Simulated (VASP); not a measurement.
# A VASP study of Mn2Ga2S5 (PBEsol + U): structure first, properties next, part 6 of 8

Wanted: the relaxed cell of Mn2Ga2S5 and its properties. The start is a computed cell from the Materials Project.

VASP 6.6.1; PBEsol, DFT+U (Mn d 3 eV), spin-polarised from a ferromagnetic start; plane waves and PAW (Mn_pv, Ga_d, S).

Still holding for the runs below: The magnetic state follows from one typed start and may not be the lowest. The valence top and the conduction bottom belong to opposite spins.

So far, gap on the k-mesh (eV): step 2 (full relaxation (PBEsol + U)) 0.103; step 3 (second relaxation) 0.101; step 4 (single point with fields (PBEsol + U)) 0.101. The relaxed cell has a = 3.678, c = 15.262 Å (conventional setting).

### 6. Total and projected DOS (PBEsol + U)

A density of states needs more k-points than a total energy; ISMEAR = -5 takes tetrahedra, and LORBIT projects the states on the PAW spheres. The mesh is finer than in the run before.

INCAR

```
SYSTEM = Mn2Ga2S5
PREC = Accurate
ENCUT = 400
EDIFF = 1E-06
NELM = 100
ISMEAR = -5
SIGMA = 0.05
LREAL = .FALSE.
ALGO = Normal
GGA = PS
NBANDS = 74
ISPIN = 2
MAGMOM = 4.485 4.485 0.026 0.026 0.087 0.048 0.048 0.018 0.018
LDAU = .TRUE.
LDAUTYPE = 2
LDAUL = 2 -1 -1
LDAUU = 3 0 0
LDAUJ = 0 0 0
LDAUPRINT = 1
LASPH = .TRUE.
LMAXMIX = 4
LORBIT = 11
LWAVE = .FALSE.
LCHARG = .FALSE.
KPAR = 8
NEDOS = 2001
```

POSCAR

```
Mn2Ga2S5
1.0
    3.6777737886      0.0000000000      0.0000000000
   -1.8388868943      3.1850455303      0.0000000000
    0.0000000000      0.0000000000     15.2622548841
Mn Ga S
2 2 5
Direct
    0.3333333300      0.6666666700      0.4010638604
    0.6666666700      0.3333333300      0.5989361396
    0.3333333300      0.6666666700      0.8300474443
    0.6666666700      0.3333333300      0.1699525557
    0.0000000000      0.0000000000      0.5000000000
    0.3333333300      0.6666666700      0.6865869168
    0.6666666700      0.3333333300      0.3134130832
    0.3333333300      0.6666666700      0.1040994501
    0.6666666700      0.3333333300      0.8959005499
```

KPOINTS

```
Automatic mesh
0
Gamma
9 9 2
0 0 0
```

PAW data sets: Mn_pv, Ga_d and S (PBE family, release 64).

The run is started by

```
$ mpirun -np 8 vasp_std
```

What it wrote:

```text
[... set-up lines as in an earlier step ...]
 entering main loop
       N       E                     dE             d eps       ncg     rms          rms(c)
DAV:   1     0.810830985769E+03    0.81083E+03   -0.31444E+04  8594   0.120E+03
DAV:   2     0.797579620677E+02   -0.73107E+03   -0.65740E+03  7424   0.419E+02
DAV:   3    -0.446261315700E+02   -0.12438E+03   -0.12042E+03  8186   0.136E+02
DAV:   4    -0.521638256608E+02   -0.75377E+01   -0.74784E+01  8378   0.354E+01
DAV:   5    -0.523783254670E+02   -0.21450E+00   -0.21414E+00  9104   0.602E+00    0.206E+01
DAV:   6    -0.508705233609E+02    0.15078E+01   -0.12129E+01  8508   0.295E+01    0.198E+01
DAV:   7    -0.513598917226E+02   -0.48937E+00   -0.23509E+00  8458   0.788E+00    0.115E+01
DAV:   8    -0.512488545611E+02    0.11104E+00   -0.33416E-01  9606   0.439E+00    0.573E+00
DAV:   9    -0.512545620899E+02   -0.57075E-02   -0.14341E-01  9470   0.178E+00    0.127E+00
DAV:  10    -0.512566664215E+02   -0.21043E-02   -0.53176E-02  8260   0.159E+00    0.576E-01
DAV:  11    -0.512577928396E+02   -0.11264E-02   -0.47527E-03  9276   0.260E-01    0.275E-01
DAV:  12    -0.512586892415E+02   -0.89640E-03   -0.10955E-03  8066   0.114E-01    0.153E-01
DAV:  13    -0.512590489482E+02   -0.35971E-03   -0.16843E-04  8774   0.859E-02    0.966E-02
DAV:  14    -0.512592359341E+02   -0.18699E-03   -0.41664E-05  7992   0.268E-02    0.609E-02
DAV:  15    -0.512594097455E+02   -0.17381E-03   -0.76766E-05  7754   0.380E-02    0.259E-02
DAV:  16    -0.512594201967E+02   -0.10451E-04   -0.72080E-06  8074   0.128E-02    0.156E-02
DAV:  17    -0.512594305398E+02   -0.10343E-04   -0.34584E-06  7246   0.646E-03    0.743E-03
DAV:  18    -0.512594325264E+02   -0.19866E-05   -0.11232E-06  7242   0.366E-03    0.370E-03
DAV:  19    -0.512594325490E+02   -0.22648E-07   -0.15644E-07  4288   0.168E-03
   1 F= -.51259433E+02 E0= -.51259433E+02  d E =0.000000E+00  mag=    10.0001
```

Wall time 71 s (8 MPI ranks of AMD EPYC 7R13 (Zen 3), shared host); peak memory 3.7 GiB; 9.3 min of CPU time.

From OUTCAR (step 6):

```text
   k-points           NKPTS =     24   k-points in BZ     NKDIM =     24   number of bands    NBANDS=     74

   NELECT =      82.0000    total number of electrons

atom =   1  type =  1  l = 2

 onsite density matrix

spin component  1

  0.9314 -0.0000  0.0000  0.0104 -0.0000
 -0.0000  0.9432 -0.0000 -0.0000  0.0104
  0.0000 -0.0000  0.9231  0.0000 -0.0000
  0.0104 -0.0000  0.0000  0.9432 -0.0000
 -0.0000  0.0104 -0.0000 -0.0000  0.9314

spin component  2

  0.0462 -0.0000  0.0000  0.0383 -0.0000
 -0.0000  0.0739 -0.0000  0.0000  0.0383
  0.0000 -0.0000  0.0152 -0.0000 -0.0000
  0.0383  0.0000 -0.0000  0.0739  0.0000
 -0.0000  0.0383 -0.0000  0.0000  0.0462

 occupancies and eigenvectors

  o =  0.0152  v =  0.0000  0.0000  0.0000  0.0000  0.0000  0.0000  0.0000 -1.0000 -0.0000 -0.0000      0.0000  0.0000  0.0000  0.0000  0.0000  0.0000  0.0000  0.0000  0.0000  0.0000
  o =  0.0193  v =  0.0000  0.0000  0.0000  0.0000  0.0000 -0.0076  0.5743  0.0000  0.0053 -0.8186      0.0000  0.0000  0.0000  0.0000  0.0000  0.0000  0.0000  0.0000  0.0000  0.0000
  o =  0.0193  v =  0.0000  0.0000  0.0000  0.0000  0.0000 -0.8186 -0.0053 -0.0000  0.5743  0.0076      0.0000  0.0000  0.0000  0.0000  0.0000  0.0000  0.0000  0.0000  0.0000  0.0000
  o =  0.1008  v =  0.0000  0.0000  0.0000  0.0000  0.0000  0.0000 -0.8186  0.0000 -0.0000 -0.5743      0.0000  0.0000  0.0000  0.0000  0.0000  0.0000  0.0000  0.0000  0.0000  0.0000
  o =  0.1008  v =  0.0000  0.0000  0.0000  0.0000  0.0000  0.5743  0.0000 -0.0000  0.8186  0.0000      0.0000  0.0000  0.0000  0.0000  0.0000  0.0000  0.0000  0.0000  0.0000  0.0000
  o =  0.9231  v =  0.0000  0.0000 -1.0000  0.0000 -0.0000  0.0000  0.0000  0.0000  0.0000  0.0000      0.0000  0.0000  0.0000  0.0000  0.0000  0.0000  0.0000  0.0000  0.0000  0.0000
  o =  0.9254  v =  0.0000 -0.5028 -0.0000  0.0000  0.8644  0.0000  0.0000  0.0000  0.0000  0.0000      0.0000  0.0000  0.0000  0.0000  0.0000  0.0000  0.0000  0.0000  0.0000  0.0000
  o =  0.9254  v = -0.8644 -0.0000  0.0000  0.5028 -0.0000  0.0000  0.0000  0.0000  0.0000  0.0000      0.0000  0.0000  0.0000  0.0000  0.0000  0.0000  0.0000  0.0000  0.0000  0.0000
  o =  0.9492  v =  0.0000 -0.8644  0.0000 -0.0000 -0.5028  0.0000  0.0000  0.0000  0.0000  0.0000      0.0000  0.0000  0.0000  0.0000  0.0000  0.0000  0.0000  0.0000  0.0000  0.0000
  o =  0.9492  v =  0.5028 -0.0000  0.0000  0.8644 -0.0000  0.0000  0.0000  0.0000  0.0000  0.0000      0.0000  0.0000  0.0000  0.0000  0.0000  0.0000  0.0000  0.0000  0.0000  0.0000

atom =   2  type =  1  l = 2

 onsite density matrix

spin component  1

spin component  2

  0.0462 -0.0000 -0.0000  0.0383 -0.0000
 -0.0000  0.0739 -0.0000  0.0000  0.0383
 -0.0000 -0.0000  0.0152 -0.0000 -0.0000
  0.0383  0.0000 -0.0000  0.0739  0.0000
 -0.0000  0.0383 -0.0000  0.0000  0.0462

 occupancies and eigenvectors

  o =  0.0152  v =  0.0000  0.0000  0.0000  0.0000  0.0000 -0.0000 -0.0000  1.0000  0.0000  0.0000      0.0000  0.0000  0.0000  0.0000  0.0000  0.0000  0.0000  0.0000  0.0000  0.0000
  o =  0.0193  v =  0.0000  0.0000  0.0000  0.0000  0.0000  0.0053 -0.5743 -0.0000 -0.0038  0.8186      0.0000  0.0000  0.0000  0.0000  0.0000  0.0000  0.0000  0.0000  0.0000  0.0000
  o =  0.0193  v =  0.0000  0.0000  0.0000  0.0000  0.0000 -0.8186 -0.0038 -0.0000  0.5743  0.0053      0.0000  0.0000  0.0000  0.0000  0.0000  0.0000  0.0000  0.0000  0.0000  0.0000
  o =  0.1008  v =  0.0000  0.0000  0.0000  0.0000  0.0000  0.0000 -0.8186  0.0000 -0.0000 -0.5743      0.0000  0.0000  0.0000  0.0000  0.0000  0.0000  0.0000  0.0000  0.0000  0.0000
  o =  0.1008  v =  0.0000  0.0000  0.0000  0.0000  0.0000  0.5743  0.0000 -0.0000  0.8186 -0.0000      0.0000  0.0000  0.0000  0.0000  0.0000  0.0000  0.0000  0.0000  0.0000  0.0000
  o =  0.9231  v =  0.0000  0.0000 -1.0000  0.0000 -0.0000  0.0000  0.0000  0.0000  0.0000  0.0000      0.0000  0.0000  0.0000  0.0000  0.0000  0.0000  0.0000  0.0000  0.0000  0.0000
  o =  0.9254  v =  0.0000 -0.5028 -0.0000  0.0000  0.8644  0.0000  0.0000  0.0000  0.0000  0.0000      0.0000  0.0000  0.0000  0.0000  0.0000  0.0000  0.0000  0.0000  0.0000  0.0000
  o =  0.9254  v = -0.8644 -0.0000  0.0000  0.5028 -0.0000  0.0000  0.0000  0.0000  0.0000  0.0000      0.0000  0.0000  0.0000  0.0000  0.0000  0.0000  0.0000  0.0000  0.0000  0.0000
  o =  0.9492  v =  0.0000 -0.8644  0.0000 -0.0000 -0.5028  0.0000  0.0000  0.0000  0.0000  0.0000      0.0000  0.0000  0.0000  0.0000  0.0000  0.0000  0.0000  0.0000  0.0000  0.0000
  o =  0.9492  v =  0.5028 -0.0000  0.0000  0.8644 -0.0000  0.0000  0.0000  0.0000  0.0000  0.0000      0.0000  0.0000  0.0000  0.0000  0.0000  0.0000  0.0000  0.0000  0.0000  0.0000

 E-fermi :   5.3648

 spin component 1
 k-point     1 :       0.0000    0.0000    0.0000
  band No.  band energies     occupation
    ...
     42       3.9785      1.00000
     43       4.6275      1.00000
     44       4.6275      1.00000
     45       5.3535      1.00000
     46       5.3535      1.00000
     47       5.4933      0.00000
     48       6.0015      0.00000
     49       8.2132      0.00000
     50       8.8337      0.00000
     51       9.1367      0.00000
    ...

 k-point     2 :       0.1111    0.0000    0.0000
  band No.  band energies     occupation
    ...
     42       3.8794      1.00000
     43       4.2133      1.00000
     44       4.5342      1.00000
     45       4.8141      1.00000
     46       5.2992      1.00000
     47       6.2138      0.00000
     48       6.5802      0.00000
     49       8.6796      0.00000
     50       8.7437      0.00000
     51       8.9530      0.00000
    ...

  Total       -0.0147435     -0.0147435     -0.0096038     -0.0000000      0.0000000      0.0000000
  in kB       -0.1321269     -0.1321269     -0.0860661     -0.0000000      0.0000000      0.0000000
  external PRESSURE =      -0.1167733 kB  Pullay stress =       0.0000000 kB

 POSITION                                       TOTAL-FORCE (eV/Angst)
 -----------------------------------------------------------------------------------
     -0.00000      2.12336      6.12114        -0.000000      0.000000     -0.002242
      1.83889      1.06168      9.14112         0.000000     -0.000000      0.002242
     -0.00000      2.12336     12.66840        -0.000000      0.000000     -0.002848
      1.83889      1.06168      2.59386         0.000000     -0.000000      0.002848
      0.00000      0.00000      7.63113         0.000000      0.000000      0.000000
     -0.00000      2.12336     10.47886        -0.000000      0.000000      0.004974
      1.83889      1.06168      4.78339         0.000000     -0.000000     -0.004974
     -0.00000      2.12336      1.58879         0.000000     -0.000000      0.001181
      1.83889      1.06168     13.67346         0.000000      0.000000     -0.001181
 -----------------------------------------------------------------------------------
    total drift:                                0.000000      0.000000     -0.000000

  FREE ENERGIE OF THE ION-ELECTRON SYSTEM (eV)
  ---------------------------------------------------
  free  energy   TOTEN  =       -51.2594325490 eV

  energy  without entropy=      -51.2594325490  energy(sigma->0) =      -51.25943255

 magnetization (x)
# of ion       s       p       d       tot
------------------------------------------
    1        0.041   0.037   4.407   4.485
    2        0.041   0.037   4.407   4.485
    3        0.012   0.011   0.004   0.027
    4        0.012   0.011   0.004   0.027
    5        0.022   0.065   0.000   0.087
    6        0.016   0.032   0.000   0.048
    7        0.016   0.032   0.000   0.048
    8        0.001   0.017   0.000   0.019
    9        0.001   0.017   0.000   0.019
--------------------------------------------------
tot          0.162   0.259   8.822   9.244

[... 6 parts as in an earlier step ...]

[... 15 further parts left out ...]
```

Numbers from this step:

```yaml
irreducible_k_points: 24
free_energy_toten: -51.2594 eV
fermi_energy: 5.365 eV
pressure: -0.01168 GPa
moment_of_the_cell_from_the_last_line_of_the_log: 10.00 μB
least_direct_gap_on_the_k_mesh_within_one_spin: 0.1398 eV
gap_on_the_k_mesh: 0.09660 eV
```

The density of states has structure finer than the step of the table below, so its rows give means over 0.5 eV, whole bins alone (the curve runs from -12.0 to 3.88 eV). Peaks (eV: height): total up -5.77: 8.04, -5.49: 6.71, -5.28: 7.95, -3.95: 11.7; total down -2.69: 6.31, 2.48: 9.71, 2.76: 8.45, 3.11: 8.70; Mn d up -5.28: 3.74, -4.86: 3.53, -3.95: 8.30, -3.32: 1.59; Mn d down 1.85: 1.35, 2.48: 5.51, 3.11: 6.53; S p up -5.77: 2.14, -5.63: 1.65, -5.49: 1.60, -3.53: 1.83.

States under -12.0 eV and over 3.9 eV are left out. The density of states by energy, zero at the valence-band top; means over each step; 7 of 16 lines; values in states/eV/cell:

```
energy (eV)  total up  total down  Mn d up  Mn d down   S p up  S p down  Ga p up
       -9.0         0           0        0          0        0         0        0
       -8.5     0.149      0.0309  0.00180     7.3e-5   0.0331   0.00692  0.00320
       -8.0      1.87        1.78   0.0281    0.00479    0.412     0.397   0.0325
       -7.5      1.31       0.872   0.0453    0.00295    0.294     0.197   0.0233
       -7.0     0.677        1.13   0.0357    0.00636    0.153     0.265   0.0150
       -6.5     0.468       0.194   0.0802    0.00109    0.112    0.0456  0.00789
       -6.0      2.20       0.175    0.409     5.8e-4    0.574    0.0583    0.101
       -5.5      5.88        2.72     1.96     0.0283     1.36     0.924    0.237
       -5.0      5.31        2.61     2.60     0.0354    0.997     0.919    0.159
       -4.5      4.71        3.65     2.07     0.0503    0.973      1.39    0.183
       -4.0      8.51        3.07     5.29     0.0596     1.20      1.25    0.238
       -3.5      5.36        3.75     2.17     0.0916     1.33      1.63    0.201
       -3.0      3.00        3.49    0.929      0.177    0.931      1.58   0.0682
       -2.5      2.19        4.58    0.683      0.388    0.692      2.12   0.0389
       -2.0      2.37        1.62    0.650      0.113    0.812     0.796   0.0313
       -1.5      1.98       0.362    0.500     0.0135    0.714     0.193   0.0143
       -1.0      1.81      0.0179    0.467     2.9e-4    0.667   0.00989   0.0207
       -0.5      1.80           0    0.529          0    0.676         0   0.0160
        0.0     0.512     0.00109    0.147     4.6e-5    0.213    1.7e-4  0.00358
        0.5    0.0492       0.247   4.0e-4     0.0550  0.00811    0.0254  0.00270
        1.0     0.706        1.62  0.00874      0.347    0.121     0.205   0.0467
        1.5      1.90        2.58   0.0222      0.593    0.370     0.343    0.120
        2.0      1.84        3.00   0.0225       1.28    0.383     0.244   0.0820
        2.5      1.51        6.73   0.0160       3.76    0.253     0.373    0.139
        3.0      1.78        7.57   0.0249       5.29    0.276     0.331    0.250
        3.5      1.40        4.21   0.0259       2.35    0.133     0.319    0.186
```

The gap on this mesh is 0.10 eV. In the top eV of the valence band the largest shares in the PAW spheres are S p 38 % and Mn d 28 %; in the lowest eV of the conduction band, Ga s 18 %, Mn d 16 % and S p 13 %. The rest lies in smaller channels or between the spheres.

(Part 6 of 8 ends here.)

[Lines on the potential files, build, host, timing and source positions are cut from VASP's logs without a mark.]

[Logs are printed without paths, hosts, clocks, repeated set-up lines and the standing remarks that a program may print on its own settings, such as how far it seeks lower states.]

[Hosts, paths, dates, database ids (printed as entryN), source tags and the programs' standing remarks are cut or masked in the printed files.]

[A measured line is paired with the nearest computed mode of its activity, which favours agreement.]

[In band tables of VASP the shares of atoms and orbitals are scaled to a sum of 1 inside the atoms' spheres.]
